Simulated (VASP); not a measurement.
AlN (wurtzite): the PBEsol mean ε∞ (DFPT) against the volume, with shape and ions relaxed at each volume; PBEsol's own equilibrium is at 10.458 Å³/atom. VASP (PAW), 520 eV cut-off, 10×10×6 Γ-centred mesh, Gaussian smearing of 0.010 eV, potentials Al N.  Fit the value as a straight line in ln V.

```json
[
 {"V (Å³/atom)": "9.517", "PBEsol mean ε∞ (DFPT)": "4.41"},
 {"V (Å³/atom)": "9.831", "PBEsol mean ε∞ (DFPT)": "4.46"},
 {"V (Å³/atom)": "10.145", "PBEsol mean ε∞ (DFPT)": "4.51"},
 {"V (Å³/atom)": "10.458", "PBEsol mean ε∞ (DFPT)": "4.56"},
 {"V (Å³/atom)": "10.772", "PBEsol mean ε∞ (DFPT)": "4.62"},
 {"V (Å³/atom)": "11.086", "PBEsol mean ε∞ (DFPT)": "4.69"}
]
```

Q: Fit the rows as the text says and predict the value at 9.203.

A: The slope against ln V is 1.80. The line misses the rows by up to 0.01 and gives 4.34 at 9.203. The run gave 4.36, +0.02 from the line.

Left out are failed runs and those whose mesh is unfit for this quantity.

The compound is AlN in the wurtzite structure.
